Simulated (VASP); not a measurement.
A VASP calculation is set up with these files.

INCAR:
```
SYSTEM = GdN
PREC = Accurate
ENCUT = 520
EDIFF = 1E-6
NELM = 100
ALGO = Normal
LREAL = .FALSE.
LASPH = .TRUE.
ISMEAR = 0
SIGMA = 0.05
GGA = PE
LMAXMIX = 6
LWAVE = .FALSE.
LCHARG = .FALSE.
ISIF = 2
IBRON = 2
NSW = 10
POTIM = 0.5
ISYM = 0
```

File POSCAR:
```
GdN
1
    0.0000000000     2.4900000000     2.4900000000
    2.4900000000     0.0000000000     2.4900000000
    2.4900000000     2.4900000000     0.0000000000
Gd N
1 1
Direct
 -0.0140562249   0.0140562249   0.0341365462
  0.5000000000   0.5000000000   0.5000000000
```

**KPOINTS**
```
Automatic mesh
0
Gamma
7 7 7
0 0 0
```

POTCAR, in this order: Gd_3 N (PBE.64 set). Program: vasp_std.

Output

standard output:
```
...
Information: wavefunction orthogonal band   11  0.8894
Information: wavefunction orthogonal band   11  0.8837
Information: wavefunction orthogonal band   11  0.8615
Information: wavefunction orthogonal band   11  0.8831
Information: wavefunction orthogonal band   11  0.8805
Information: wavefunction orthogonal band   10  0.8246
Information: wavefunction orthogonal band   11  0.8190
 bond charge predicted
 prediction of wavefunctions
       N       E                     dE             d eps       ncg     rms          rms(c)
DAV:   1    -0.161555636338E+02   -0.11993E-04   -0.60007E-06  4348   0.199E-02    0.153E-03
DAV:   2    -0.161555636307E+02    0.31288E-08   -0.92855E-08  2924   0.302E-03
      3 T=     0. E= -.16155545E+02 F= -.16155564E+02 E0= -.16155564E+02  EK= 0.18458E-04 SP= 0.00E+00 SK= 0.00E+00
Information: wavefunction orthogonal band   11  0.8660
Information: wavefunction orthogonal band   11  0.8830
 bond charge predicted
 prediction of wavefunctions
       N       E                     dE             d eps       ncg     rms          rms(c)
DAV:   1    -0.161555817075E+02   -0.18074E-04   -0.34030E-05  4198   0.440E-02    0.216E-03
DAV:   2    -0.161555817114E+02   -0.39387E-08   -0.21113E-07  2681   0.442E-03
      4 T=     0. E= -.16155545E+02 F= -.16155582E+02 E0= -.16155582E+02  EK= 0.36543E-04 SP= 0.00E+00 SK= 0.00E+00
 bond charge predicted
 prediction of wavefunctions
       N       E                     dE             d eps       ncg     rms          rms(c)
DAV:   1    -0.161556058213E+02   -0.24114E-04   -0.60305E-05  4162   0.585E-02    0.259E-03
DAV:   2    -0.161556058375E+02   -0.16277E-07   -0.38682E-07  2666   0.598E-03
      5 T=     0. E= -.16155545E+02 F= -.16155606E+02 E0= -.16155606E+02  EK= 0.60676E-04 SP= 0.00E+00 SK= 0.00E+00
 bond charge predicted
 prediction of wavefunctions
       N       E                     dE             d eps       ncg     rms          rms(c)
DAV:   1    -0.161556359198E+02   -0.30099E-04   -0.94648E-05  4081   0.733E-02    0.326E-03
DAV:   2    -0.161556359471E+02   -0.27272E-07   -0.60758E-07  2868   0.752E-03
      6 T=     1. E= -.16155545E+02 F= -.16155636E+02 E0= -.16155636E+02  EK= 0.90794E-04 SP= 0.00E+00 SK= 0.00E+00
 bond charge predicted
 prediction of wavefunctions
       N       E                     dE             d eps       ncg     rms          rms(c)
DAV:   1    -0.161556719151E+02   -0.35995E-04   -0.13615E-04  3988   0.879E-02    0.391E-03
DAV:   2    -0.161556719561E+02   -0.40971E-07   -0.87964E-07  3250   0.898E-03
      7 T=     1. E= -.16155545E+02 F= -.16155672E+02 E0= -.16155672E+02  EK= 0.12681E-03 SP= 0.00E+00 SK= 0.00E+00
 bond charge predicted
 prediction of wavefunctions
       N       E                     dE             d eps       ncg     rms          rms(c)
DAV:   1    -0.161557137084E+02   -0.41793E-04   -0.18520E-04  3931   0.102E-01    0.461E-03
DAV:   2    -0.161557137678E+02   -0.59429E-07   -0.12231E-06  3869   0.104E-02
      8 T=     1. E= -.16155545E+02 F= -.16155714E+02 E0= -.16155714E+02  EK= 0.16862E-03 SP= 0.00E+00 SK= 0.00E+00
 bond charge predicted
 prediction of wavefunctions
       N       E                     dE             d eps       ncg     rms          rms(c)
DAV:   1    -0.161557611844E+02   -0.47476E-04   -0.24163E-04  3904   0.117E-01    0.533E-03
DAV:   2    -0.161557612624E+02   -0.78023E-07   -0.16033E-06  4258   0.116E-02
      9 T=     2. E= -.16155545E+02 F= -.16155761E+02 E0= -.16155761E+02  EK= 0.21610E-03 SP= 0.00E+00 SK= 0.00E+00
 bond charge predicted
 prediction of wavefunctions
       N       E                     dE             d eps       ncg     rms          rms(c)
DAV:   1    -0.161558142083E+02   -0.53024E-04   -0.30510E-04  3874   0.132E-01    0.604E-03
DAV:   2    -0.161558143056E+02   -0.97302E-07   -0.20140E-06  4564   0.129E-02
     10 T=     2. E= -.16155545E+02 F= -.16155814E+02 E0= -.16155814E+02  EK= 0.26910E-03 SP= 0.00E+00 SK= 0.00E+00
 bond charge predicted
 prediction of wavefunctions
 wavefunctions rotated
```

### OUTCAR
```
------------------------ aborting loop because EDIFF is reached ----------------------------------------
  FORCE on cell =-STRESS in cart. coord.  units (eV):
  Direction    XX          YY          ZZ          XY          YZ          ZX
  --------------------------------------------------------------------------------------
  Total        0.4452539     -0.0009014     -0.1151427     -0.0174442      0.0000022      0.0000022
  in kB       23.1041662     -0.0467735     -5.9747387     -0.9051753      0.0001162      0.0001136
  external PRESSURE =       5.6942180 kB  Pullay stress =       0.0000000 kB
  kinetic pressure (ideal gas correction) =      0.01 kB
  total pressure  =      5.70 kB
  Total+kin.    23.129      -0.047      -5.975      -0.903       0.000       0.000
  volume of cell :       30.88
      direct lattice vectors                 reciprocal lattice vectors
     0.000000000  2.490000000  2.490000000    -0.200803213  0.200803213  0.200803213
     2.490000000  0.000000000  2.490000000     0.200803213 -0.200803213  0.200803213
     2.490000000  2.490000000  0.000000000     0.200803213  0.200803213 -0.200803213
 POSITION                                       TOTAL-FORCE (eV/Angst)
 -----------------------------------------------------------------------------------
      0.11988      2.53999      2.49000        -0.174764     -0.016891      0.000001
      2.49138      2.49014      2.49001         0.174553      0.016891     -0.000001
 -----------------------------------------------------------------------------------
    total drift:                               -0.000211      0.000000     -0.000000
  FREE ENERGIE OF THE ION-ELECTRON SYSTEM (eV)
  ---------------------------------------------------
  free  energy   TOTEN  =       -16.1558143056 eV

  energy  without entropy=      -16.1558143006  energy(sigma->0) =      -16.15581430
  ENERGY OF THE ELECTRON-ION-THERMOSTAT SYSTEM (eV)
  ---------------------------------------------------
% ion-electron   TOTEN  =       -16.155814  see above
  kinetic energy EKIN   =         0.000269
  kin. lattice  EKIN_LAT=         0.000000  (temperature    2.08 K)
  nose potential ES     =         0.000000
  nose kinetic   EPS    =         0.000000
  ---------------------------------------------------
  total energy   ETOTAL =       -16.155545 eV
```
(Selected blocks of OUTCAR.)

Question: Read input and log: which fault does this run have?
A. one atom is typed twice, on or next to the same site
B. IBRION is misspelt, so VASP ignores the line and takes its default
C. the lattice vectors carry noise near SYMPREC
D. molecular dynamics (IBRION = 0) was asked for without POTIM

Answer: B, IBRION is misspelt, so VASP ignores the line and takes its default. The run ends without an error. Against the sound run, the energy per atom (σ→0) goes up by 0.003 eV/atom; the pressure goes up by 0.34 GPa; the largest force rises by 0.173 eV/Å.

To mend it, set IBRION = 2, set NSW = 40, set EDIFFG = -0.01, remove IBRON, remove POTIM, remove ISYM.

The mended run (PBE GGA, plane waves, VASP's PBE PAW potentials (set 64)) converges, and its OSZICAR ends with
```
   5 F= -.16160831E+02 E0= -.16160830E+02  d E =-.528541E-02
```

The compound is GdN in the rock salt structure. The cell was not relaxed at this level, atoms are displaced from their ideal sites. The 4f electrons are frozen in the core of the lanthanide potential, so 4f levels, which can set the real gap, and their magnetism are missing.
